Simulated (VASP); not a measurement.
ZrN (rock salt) relaxed at rising pressure, in one space group throughout; other phases were not tried. The pressures are those reached. All values below come from LDA (Ceperley-Alder, Perdew-Zunger), VASP's LDA PAW potentials (set 64) (plane waves; VASP).

```json
[
 {"P (GPa)": "0.02", "V (Å³/atom)": "11.608", "k-mesh": "14×14×14"},
 {"P (GPa)": "4.94", "V (Å³/atom)": "11.415", "k-mesh": "14×14×14"},
 {"P (GPa)": "9.93", "V (Å³/atom)": "11.235", "k-mesh": "14×14×14"},
 {"P (GPa)": "19.98", "V (Å³/atom)": "10.912", "k-mesh": "14×14×14"},
 {"P (GPa)": "29.98", "V (Å³/atom)": "10.632", "k-mesh": "14×14×14"}
]
```

**Question.** Fit an equation of state and predict the volume at 44.92 GPa.

**Answer.** Least squares on the third-order Birch-Murnaghan form, P = (3B0/2)(y⁷ − y⁵)[1 + (3/4)(B′ − 4)(y² − 1)] with y = (V0/V)^(1/3), gives V0 = 11.609 Å³/atom, B0 = 283 GPa and B′ = 4.2, and so 10.272 Å³/atom. The run gave 10.272 Å³/atom, +0.0 % from the fit.

Pressures at which the relaxation failed are left out.

The compound is ZrN in the rock salt structure. The electron count is odd and the run is not spin-polarised, which forces a metal.
